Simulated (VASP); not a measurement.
Output of a VASP run:

### OSZICAR
```
...
DAV:  12    -0.329535930057E+02   -0.35196E-05   -0.12511E-05   984   0.216E-02    0.154E-02
DAV:  13    -0.329535935194E+02   -0.51365E-06   -0.15590E-06   528   0.810E-03
   1 F= -.32953594E+02 E0= -.32953594E+02  d E =-.329536E+02
       N       E                     dE             d eps       ncg     rms          rms(c)
DAV:   1    -0.329543887572E+02   -0.79575E-03   -0.20058E-02   748   0.754E-01    0.157E-01
DAV:   2    -0.329539668325E+02    0.42192E-03   -0.12300E-03   824   0.201E-01    0.691E-02
DAV:   3    -0.329538657670E+02    0.10107E-03   -0.28184E-04   808   0.822E-02    0.249E-02
DAV:   4    -0.329538614155E+02    0.43515E-05   -0.16047E-05   852   0.240E-02    0.165E-02
DAV:   5    -0.329538626659E+02   -0.12504E-05   -0.14740E-06   524   0.796E-03    0.602E-03
DAV:   6    -0.329538634752E+02   -0.80932E-06   -0.48989E-07   432   0.447E-03
   2 F= -.32953863E+02 E0= -.32953863E+02  d E =-.269956E-03
       N       E                     dE             d eps       ncg     rms          rms(c)
DAV:   1    -0.329539711851E+02   -0.10852E-03   -0.30940E-03   744   0.296E-01    0.614E-02
DAV:   2    -0.329539051702E+02    0.66015E-04   -0.18938E-04   832   0.788E-02    0.271E-02
DAV:   3    -0.329538898221E+02    0.15348E-04   -0.43831E-05   784   0.324E-02    0.982E-03
DAV:   4    -0.329538897645E+02    0.57598E-07   -0.20864E-06   540   0.946E-03
   3 F= -.32953890E+02 E0= -.32953890E+02  d E =-.296245E-03
       N       E                     dE             d eps       ncg     rms          rms(c)
DAV:   1    -0.329540617945E+02   -0.17197E-03   -0.59470E-03   728   0.396E-01    0.583E-02
DAV:   2    -0.329540668885E+02   -0.50940E-05   -0.35353E-04   832   0.115E-01    0.285E-02
DAV:   3    -0.329540619660E+02    0.49225E-05   -0.77677E-06   892   0.194E-02    0.169E-02
DAV:   4    -0.329540593348E+02    0.26312E-05   -0.11999E-05   808   0.189E-02    0.633E-03
DAV:   5    -0.329540596515E+02   -0.31667E-06   -0.12396E-06   424   0.752E-03
   4 F= -.32954060E+02 E0= -.32954060E+02  d E =-.169887E-03
       N       E                     dE             d eps       ncg     rms          rms(c)
DAV:   1    -0.329545111753E+02   -0.45184E-03   -0.54217E-02   720   0.119E+00    0.172E-01
DAV:   2    -0.329545716212E+02   -0.60446E-04   -0.32178E-03   832   0.347E-01    0.911E-02
DAV:   3    -0.329545269409E+02    0.44680E-04   -0.68300E-05   940   0.577E-02    0.544E-02
DAV:   4    -0.329544990543E+02    0.27887E-04   -0.11450E-04   808   0.583E-02    0.201E-02
DAV:   5    -0.329545005653E+02   -0.15110E-05   -0.13438E-05   836   0.236E-02    0.108E-02
DAV:   6    -0.329545008337E+02   -0.26836E-06   -0.16061E-06   472   0.845E-03
   5 F= -.32954501E+02 E0= -.32954501E+02  d E =-.611069E-03
       N       E                     dE             d eps       ncg     rms          rms(c)
DAV:   1    -0.329551316557E+02   -0.63109E-03   -0.21676E-01   720   0.239E+00    0.338E-01
DAV:   2    -0.329553728298E+02   -0.24117E-03   -0.12865E-02   832   0.693E-01    0.182E-01
DAV:   3    -0.329551929734E+02    0.17986E-03   -0.27190E-04   948   0.115E-01    0.108E-01
DAV:   4    -0.329550792670E+02    0.11371E-03   -0.45343E-04   808   0.116E-01    0.404E-02
DAV:   5    -0.329550841100E+02   -0.48431E-05   -0.53853E-05   844   0.471E-02    0.216E-02
DAV:   6    -0.329550841701E+02   -0.60031E-07   -0.75375E-06   804   0.169E-02
   6 F= -.32955084E+02 E0= -.32955084E+02  d E =-.119441E-02
```

**OUTCAR**
```
------------------------ aborting loop because EDIFF is reached ----------------------------------------
  FORCE on cell =-STRESS in cart. coord.  units (eV):
  Direction    XX          YY          ZZ          XY          YZ          ZX
  --------------------------------------------------------------------------------------
  Total       -0.0078042     -0.0078042      0.1057364      0.0000000      0.0000000      0.0000000
  in kB       -0.0959323     -0.0959323      1.2997602      0.0000000      0.0000000      0.0000000
  external PRESSURE =       0.3692986 kB  Pullay stress =       0.0000000 kB
  volume of cell :      130.34
      direct lattice vectors                 reciprocal lattice vectors
    -2.761178929  2.761178929  4.273885228     0.000000000  0.181082071  0.116989571
     2.761178929 -2.761178929  4.273885228     0.181082071  0.000000000  0.116989571
     2.761178929  2.761178929 -4.273885228     0.181082071  0.181082071  0.000000000
 POSITION                                       TOTAL-FORCE (eV/Angst)
 -----------------------------------------------------------------------------------
     -0.00000      2.76118      2.13694         0.000000     -0.000000     -0.000000
      2.76118      2.76118      4.27389         0.000000     -0.000000      0.000000
      1.38059      1.23745     -1.06847         0.000000      0.011330     -0.000000
      1.23745      4.14177      1.06847         0.011330     -0.000000     -0.000000
      1.38059      1.52373      3.20541         0.000000     -0.011330      0.000000
      1.52373     -1.38059      5.34236        -0.011330     -0.000000      0.000000
 -----------------------------------------------------------------------------------
    total drift:                               -0.000000     -0.000000     -0.000001
  FREE ENERGIE OF THE ION-ELECTRON SYSTEM (eV)
  ---------------------------------------------------
  free  energy   TOTEN  =       -32.9550841701 eV

  energy  without entropy=      -32.9550841701  energy(sigma->0) =      -32.95508417

 reached required accuracy - stopping structural energy minimisation
```
(Selected blocks of OUTCAR.)

POSCAR:
```
SiS2
1
   -2.7749205884     2.7749205884     4.2685027224
    2.7749205884    -2.7749205884     4.2685027224
    2.7749205884     2.7749205884    -4.2685027224
Si S
2 4
Direct
  0.7500000000   0.2500000000   0.5000000000
  0.0000000000   0.0000000000   0.0000000000
  0.0970107796   0.1250000000   0.4720107796
  0.8750000000   0.3470107796   0.9720107796
  0.6529892204   0.6250000000   0.5279892204
  0.3750000000   0.9029892204   0.0279892204
```

### Question
Reconstruct the remaining input files.

### Answer
This is not unique; one that fits is the input of the run itself, PBEsol GGA, plane waves, VASP's PBE PAW potentials (set 64).

### INCAR
```
ALGO = Normal
EDIFF = 1E-6
EDIFFG = -0.02
ENCUT = 400
GGA = PS
IBRION = 2
ISIF = 3
ISMEAR = 0
LASPH = .True.
LCHARG = .False.
LREAL = .False.
LWAVE = .False.
NELM = 100
NSW = 60
PREC = Accurate
SIGMA = 0.05
SYSTEM = SiS2
```

### KPOINTS
```
K-points
0
G
5 5 5
```

POTCAR, in this order: Si S (PBE.64 set). Program: vasp_std.

The structure comes from a computed database's SiS2 entry (I-42d); how it stands against other phases isn't given here. This run relaxes it. Symmetry was kept, so distortions that lower it aren't found. The start is the result of an earlier pass.
